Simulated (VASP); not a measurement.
Calculation: PBE GGA, VASP's PBE PAW potentials (set 64) (plane waves; VASP).

VASP input:

### INCAR
```
ALGO = Normal
DIPOL = 0.5 0.5 0.5
EDIFF = 1E-5
EDIFFG = -0.03
ENCUT = 400
GGA = PE
IBRION = 2
IDIPOL = 3
ISIF = 2
ISMEAR = 1
LASPH = .TRUE.
LCHARG = .FALSE.
LDIPOL = .TRUE.
LMAXMIX = 4
LREAL = .FALSE.
LWAVE = .TRUE.
NELM = 100
NELMIN = 4
NSW = 50
PREC = Normal
SIGMA = 0.1
SYSTEM = Sc(100) slab
```

### KPOINTS
```
Regular mesh
0
gamma
 6 8 1
```

POSCAR:
```
Sc(100) slab
1.0
  5.1593149233   0.0000000000   0.0000000000
  0.0000000000   3.3175405433   0.0000000000
  0.0000000000   0.0000000000  26.5264688541
Sc
8
direct
  0.2500000000   0.5000000000   0.3555870000
  0.7500000000   0.0000000000   0.3194840000
  0.2500000000   0.0000000000   0.4638970000
  0.7500000000   0.5000000000   0.4277940000
  0.2500000000   0.5000000000   0.5722060000
  0.7500000000   0.0000000000   0.5361030000
  0.2500000000   0.0000000000   0.6805160000
  0.7500000000   0.5000000000   0.6444130000
```

POTCAR, in this order: Sc_sv (PBE.64 set). Program: vasp_std.

Output of the run:

OUTCAR:
```
 ion  position               nearest neighbor table
   1  0.250  0.500  0.356-   2 3.21   2 3.21   2 3.21   2 3.21   4 3.21   4 3.21   3 3.32   3 3.32
  LATTYP: Found a simple orthorhombic cell.
 ALAT       =     3.3175405433
 B/A-ratio  =     1.5551625838
 C/A-ratio  =     7.9958235650
 Subroutine PRICEL returns:
 Original cell was already a primitive cell.
 Subroutine GETGRP returns: Found  8 space group operations
The static configuration has the point symmetry C_2h.
 The point group associated with its full space group is D_2h.
The dynamic configuration has the point symmetry C_2h.
 Subroutine INISYM returns: Found  8 space group operations
 Subroutine IBZKPT returns following result:
 Found     20 irreducible k-points:

 Following reciprocal coordinates:
            Coordinates               Weight
  0.000000  0.000000  0.000000      1.000000
  0.166667  0.000000  0.000000      2.000000
  0.333333  0.000000  0.000000      2.000000
  0.500000  0.000000  0.000000      1.000000
  0.000000  0.125000  0.000000      2.000000
  0.166667  0.125000  0.000000      4.000000
  0.333333  0.125000  0.000000      4.000000
  0.500000  0.125000  0.000000      2.000000
  0.000000  0.250000  0.000000      2.000000
  0.166667  0.250000  0.000000      4.000000
  0.333333  0.250000  0.000000      4.000000
  0.500000  0.250000  0.000000      2.000000
  0.000000  0.375000  0.000000      2.000000
  0.166667  0.375000  0.000000      4.000000
  0.333333  0.375000  0.000000      4.000000
  0.500000  0.375000  0.000000      2.000000
  0.000000  0.500000  0.000000      1.000000
  0.166667  0.500000  0.000000      2.000000
  0.333333  0.500000  0.000000      2.000000
  0.500000  0.500000  0.000000      1.000000
   k-points           NKPTS =     20   k-points in BZ     NKDIM =     20   number of bands    NBANDS=     52
   number of dos      NEDOS =    301   number of ions     NIONS =      8
   total plane-waves  NPLWV =  62720
   dimension x,y,z NGX =    28 NGY =   16 NGZ =  140
   dimension x,y,z NGXF=    56 NGYF=   32 NGZF=  280
   ions per type =               8
   PREC   = normal    normal or accurate (medium, high low for compatibility)
   ISTART =      0    job   : 0-new  1-cont  2-samecut
   ICHARG =      2    charge: 1-file 2-atom 10-const
   ISPIN  =      1    spin polarized calculation?
   LNONCOLLINEAR =      F non collinear calculations
   LSORBIT =      F    spin-orbit coupling
   INIWAV =      1    electr: 0-lowe 1-rand  2-diag
   ENCUT  =  400.0 eV  29.40 Ry    5.42 a.u.   8.41  5.41 43.26*2*pi/ulx,y,z
   NELM   =    100;   NELMIN=  4; NELMDL= -5     # of ELM steps
   EDIFF  = 0.1E-04   stopping-criterion for ELM
   LREAL  =      F    real-space projection
   NLSPLINE    = F    spline interpolate recip. space projectors
   LMAXMIX     =    4 max onsite mixed and CHGCAR
   VOSKOWN=      0    Vosko Wilk Nusair interpolation
   EDIFFG = -.3E-01   stopping-criterion for IOM
   NSW    =     50    number of steps for IOM
   NBLOCK =      1;   KBLOCK =     50    inner block; outer block
   IBRION =      2    ionic relax: 0-MD 1-quasi-New 2-CG
   NFREE  =      1    steps in history (QN), initial steepest desc. (CG)
   ISIF   =      2    stress and relaxation
   ISYM   =      2    0-nonsym 1-usesym 2-fastsym
   TEIN   =    0.0    initial temperature
   TEBEG  =    0.0;   TEEND  =   0.0 temperature during run
   SMASS  =  -3.00    Nose mass-parameter (am)
   PSTRESS=    0.0 pullay stress
   NELECT =      88.0000    total number of electrons
   EFERMI =   0.00;   METHOD = LEGACY
   ISMEAR =     1;   SIGMA  =   0.10  broadening in eV -4-tet -1-fermi 0-gaus
   IALGO  =     38    algorithm
   LDIAG  =      T    sub-space diagonalisation (order eigenvalues)
   IMIX   =      4    mixing-type and parameters
...
```

File OSZICAR:
```
       N       E                     dE             d eps       ncg     rms          rms(c)
DAV:   1     0.172573942684E+04    0.17257E+04   -0.35991E+04  2600   0.123E+03
DAV:   2     0.809502220663E+02   -0.16448E+04   -0.16317E+04  2984   0.694E+02
DAV:   3    -0.479265865387E+02   -0.12888E+03   -0.12621E+03  3360   0.283E+02
DAV:   4    -0.556774174938E+02   -0.77508E+01   -0.75603E+01  3440   0.582E+01
DAV:   5    -0.561538980328E+02   -0.47648E+00   -0.46283E+00  3448   0.128E+01    0.161E+01
DAV:   6    -0.652611675280E+02   -0.91073E+01   -0.18851E+02  2960   0.480E+01    0.184E+01
DAV:   7    -0.481398849429E+02    0.17121E+02   -0.14605E+02  3216   0.427E+01    0.638E+00
DAV:   8    -0.474893288638E+02    0.65056E+00   -0.21887E+01  3120   0.174E+01    0.330E+00
DAV:   9    -0.473706919212E+02    0.11864E+00   -0.29669E+00  2880   0.994E+00    0.138E+00
DAV:  10    -0.473414453417E+02    0.29247E-01   -0.53907E-01  3064   0.462E+00    0.933E-01
DAV:  11    -0.473238919890E+02    0.17553E-01   -0.15838E-01  3184   0.222E+00    0.426E-01
DAV:  12    -0.473225764103E+02    0.13156E-02   -0.35813E-02  3008   0.115E+00    0.189E-01
DAV:  13    -0.473232964458E+02   -0.72004E-03   -0.11947E-02  3256   0.560E-01    0.130E-01
DAV:  14    -0.473237126140E+02   -0.41617E-03   -0.37523E-03  3016   0.352E-01    0.626E-02
DAV:  15    -0.473241839680E+02   -0.47135E-03   -0.13047E-03  2984   0.177E-01    0.605E-02
DAV:  16    -0.473243969334E+02   -0.21297E-03   -0.67767E-04  2640   0.134E-01    0.232E-02
DAV:  17    -0.473246559211E+02   -0.25899E-03   -0.21089E-04  2048   0.858E-02    0.131E-02
DAV:  18    -0.473247755300E+02   -0.11961E-03   -0.43405E-05  1992   0.401E-02    0.868E-03
DAV:  19    -0.473248720153E+02   -0.96485E-04   -0.28232E-05  1784   0.282E-02    0.483E-03
DAV:  20    -0.473249230177E+02   -0.51002E-04   -0.11738E-05  1664   0.176E-02    0.309E-03
DAV:  21    -0.473249546769E+02   -0.31659E-04   -0.83941E-06  1568   0.171E-02    0.230E-03
DAV:  22    -0.473249857155E+02   -0.31039E-04   -0.33787E-06  1528   0.121E-02    0.236E-03
DAV:  23    -0.473250137826E+02   -0.28067E-04   -0.31917E-06  1504   0.122E-02    0.215E-03
DAV:  24    -0.473250143391E+02   -0.55652E-06   -0.49087E-07  1400   0.599E-03
   1 F= -.47325014E+02 E0= -.47328660E+02  d E =-.473250E+02
       N       E                     dE             d eps       ncg     rms          rms(c)
DAV:   1    -0.473271774057E+02   -0.21636E-02   -0.11313E+01  2572   0.476E+01    0.394E-01
DAV:   2    -0.473752235244E+02   -0.48046E-01   -0.48668E-01  3240   0.459E+00    0.706E-01
DAV:   3    -0.473609586573E+02    0.14265E-01   -0.12823E-01  3172   0.191E+00    0.203E-01
DAV:   4    -0.473604922913E+02    0.46637E-03   -0.82166E-03  3192   0.549E-01    0.700E-02
DAV:   5    -0.473605452953E+02   -0.53004E-04   -0.11120E-03  2912   0.226E-01    0.433E-02
DAV:   6    -0.473605623513E+02   -0.17056E-04   -0.36929E-04  2712   0.131E-01    0.251E-02
DAV:   7    -0.473605645311E+02   -0.21798E-05   -0.11869E-04  2224   0.751E-02    0.117E-02
DAV:   8    -0.473605649214E+02   -0.39035E-06   -0.22103E-05  1720   0.489E-02
   2 F= -.47360565E+02 E0= -.47363738E+02  d E =-.355506E-01
       N       E                     dE             d eps       ncg     rms          rms(c)
DAV:   1    -0.472015860488E+02    0.15898E+00   -0.63644E+01  2560   0.113E+02    0.995E-01
DAV:   2    -0.474938061941E+02   -0.29222E+00   -0.30595E+00  3216   0.120E+01    0.172E+00
DAV:   3    -0.474100198594E+02    0.83786E-01   -0.90812E-01  3128   0.490E+00    0.516E-01
DAV:   4    -0.474064047544E+02    0.36151E-02   -0.57002E-02  3068   0.150E+00    0.170E-01
DAV:   5    -0.474067191047E+02   -0.31435E-03   -0.75150E-03  3072   0.585E-01    0.110E-01
DAV:   6    -0.474068343919E+02   -0.11529E-03   -0.23798E-03  2880   0.344E-01    0.666E-02
DAV:   7    -0.474068376732E+02   -0.32814E-05   -0.82814E-04  3000   0.190E-01    0.319E-02
DAV:   8    -0.474068461180E+02   -0.84448E-05   -0.19339E-04  2608   0.112E-01    0.150E-02
DAV:   9    -0.474068475309E+02   -0.14129E-05   -0.42089E-05  2016   0.561E-02
   3 F= -.47406848E+02 E0= -.47408749E+02  d E =-.818332E-01
       N       E                     dE             d eps       ncg     rms          rms(c)
DAV:   1    -0.473915912538E+02    0.15255E-01   -0.61664E+00  2564   0.350E+01    0.301E-01
DAV:   2    -0.474155391800E+02   -0.23948E-01   -0.25527E-01  3020   0.336E+00    0.450E-01
DAV:   3    -0.474103171489E+02    0.52220E-02   -0.68807E-02  3204   0.147E+00    0.179E-01
DAV:   4    -0.474097280234E+02    0.58913E-03   -0.60439E-03  3240   0.447E-01    0.510E-02
DAV:   5    -0.474097660535E+02   -0.38030E-04   -0.67951E-04  2752   0.169E-01    0.335E-02
DAV:   6    -0.474097765552E+02   -0.10502E-04   -0.20566E-04  2664   0.105E-01    0.177E-02
DAV:   7    -0.474097775433E+02   -0.98809E-06   -0.67972E-05  2152   0.593E-02
   4 F= -.47409778E+02 E0= -.47411225E+02  d E =-.847632E-01
       N       E                     dE             d eps       ncg     rms          rms(c)
DAV:   1    -0.474084488001E+02    0.13278E-02   -0.12915E+00  2568   0.148E+01    0.121E-01
DAV:   2    -0.474140243209E+02   -0.55755E-02   -0.56121E-02  2984   0.144E+00    0.257E-01
DAV:   3    -0.474123692400E+02    0.16551E-02   -0.16752E-02  3152   0.680E-01    0.644E-02
DAV:   4    -0.474123278576E+02    0.41382E-04   -0.12238E-03  3080   0.215E-01    0.289E-02
DAV:   5    -0.474123330235E+02   -0.51658E-05   -0.11857E-04  2248   0.758E-02    0.212E-02
DAV:   6    -0.474123356439E+02   -0.26205E-05   -0.42285E-05  2032   0.514E-02
   5 F= -.47412336E+02 E0= -.47413741E+02  d E =-.255810E-02
       N       E                     dE             d eps       ncg     rms          rms(c)
DAV:   1    -0.473804862618E+02    0.31847E-01   -0.11611E+01  2560   0.444E+01    0.381E-01
DAV:   2    -0.474305901667E+02   -0.50104E-01   -0.50603E-01  2888   0.451E+00    0.754E-01
DAV:   3    -0.474173720588E+02    0.13218E-01   -0.15419E-01  3280   0.195E+00    0.223E-01
DAV:   4    -0.474165150988E+02    0.85696E-03   -0.13103E-02  3144   0.689E-01    0.900E-02
DAV:   5    -0.474165720172E+02   -0.56918E-04   -0.12578E-03  3132   0.240E-01    0.668E-02
DAV:   6    -0.474165981487E+02   -0.26131E-04   -0.34274E-04  3104   0.154E-01    0.264E-02
DAV:   7    -0.474165992700E+02   -0.11213E-05   -0.11455E-04  2264   0.751E-02    0.129E-02
DAV:   8    -0.474165977041E+02    0.15659E-05   -0.23694E-05  1672   0.510E-02
   6 F= -.47416598E+02 E0= -.47417864E+02  d E =-.682016E-02
       N       E                     dE             d eps       ncg     rms          rms(c)
DAV:   1    -0.474146573597E+02    0.19419E-02   -0.72606E-01  2568   0.111E+01    0.906E-02
DAV:   2    -0.474179715005E+02   -0.33141E-02   -0.32904E-02  3072   0.109E+00    0.209E-01
DAV:   3    -0.474168498029E+02    0.11217E-02   -0.10291E-02  3152   0.528E-01    0.444E-02
DAV:   4    -0.474168438142E+02    0.59887E-05   -0.65077E-04  2924   0.156E-01    0.213E-02
DAV:   5    -0.474168489655E+02   -0.51512E-05   -0.58428E-05  2160   0.517E-02
   7 F= -.47416849E+02 E0= -.47418091E+02  d E =-.707142E-02
       N       E                     dE             d eps       ncg     rms          rms(c)
DAV:   1    -0.474152961040E+02    0.15477E-02   -0.80068E-01  2564   0.127E+01    0.113E-01
DAV:   2    -0.474205020752E+02   -0.52060E-02   -0.48411E-02  3232   0.131E+00    0.329E-01
DAV:   3    -0.474175548342E+02    0.29472E-02   -0.20780E-02  3192   0.723E-01    0.399E-02
DAV:   4    -0.474176073224E+02   -0.52488E-04   -0.11268E-03  3096   0.196E-01    0.258E-02
DAV:   5    -0.474176080580E+02   -0.73554E-06   -0.10787E-04  2312   0.782E-02    0.181E-02
DAV:   6    -0.474176136801E+02   -0.56222E-05   -0.20542E-05  1616   0.483E-02
   8 F= -.47417614E+02 E0= -.47418877E+02  d E =-.764715E-03
```

### OUTCAR
```
------------------------ aborting loop because EDIFF is reached ----------------------------------------
  FORCE on cell =-STRESS in cart. coord.  units (eV):
  Direction    XX          YY          ZZ          XY          YZ          ZX
  --------------------------------------------------------------------------------------
  Total       -2.6297701     -0.4229367     -0.5474646      0.0000000      0.0000000      0.0000000
  in kB       -9.2798433     -1.4924446     -1.9318745      0.0000000      0.0000000      0.0000000
  external PRESSURE =      -4.2347208 kB  Pullay stress =       0.0000000 kB
  volume of cell :      454.03
      direct lattice vectors                 reciprocal lattice vectors
     5.159314923  0.000000000  0.000000000     0.193824183  0.000000000  0.000000000
     0.000000000  3.317540543  0.000000000     0.000000000  0.301428117  0.000000000
     0.000000000  0.000000000 26.526468854     0.000000000  0.000000000  0.037698195
 POSITION                                       TOTAL-FORCE (eV/Angst)
 -----------------------------------------------------------------------------------
      1.28983      1.65877      9.54476        -0.000000      0.000000      0.004000
      3.86949      0.00000      8.52560        -0.000000      0.000000      0.025837
      1.28983      0.00000     12.29895        -0.000000      0.000000     -0.009480
      3.86949      1.65877     11.26566        -0.000000      0.000000      0.017089
      1.28983      1.65877     15.26081         0.000000     -0.000000     -0.017089
      3.86949      3.31754     14.22752         0.000000      0.000000      0.009480
      1.28983      0.00000     18.00087         0.000000      0.000000     -0.025837
      3.86949      1.65877     16.98171        -0.000000      0.000000     -0.004000
 -----------------------------------------------------------------------------------
    total drift:                                0.000000      0.000000      0.000000
  FREE ENERGIE OF THE ION-ELECTRON SYSTEM (eV)
  ---------------------------------------------------
  free  energy   TOTEN  =       -47.4176136801 eV

  energy  without entropy=      -47.4214028561  energy(sigma->0) =      -47.41887674

 reached required accuracy - stopping structural energy minimisation
```
(Selected blocks of OUTCAR.)

CONTCAR:
```
Sc(100) slab
   1.00000000000000
     5.1593149233000002    0.0000000000000000    0.0000000000000000
     0.0000000000000000    3.3175405432999998    0.0000000000000000
     0.0000000000000000    0.0000000000000000   26.5264688540999991
  Sc
     8
Direct
     0.2500000000000000    0.5000000000000000    0.3598201050539591
     0.7500000000000000    0.0000000000000000    0.3213996339014227
     0.2500000000000000    0.0000000000000000    0.4636483133345726
     0.7500000000000000    0.5000000000000000    0.4246950999260568
     0.2500000000000000    0.5000000000000000    0.5753049000739433
     0.7500000000000000    1.0000000000000000    0.5363516866654272
     0.2500000000000000    0.0000000000000000    0.6786003660985771
     0.7500000000000000    0.5000000000000000    0.6401798949460410
```

The cell is a thin slab with vacuum, built from Sc (hcp): (100) face.
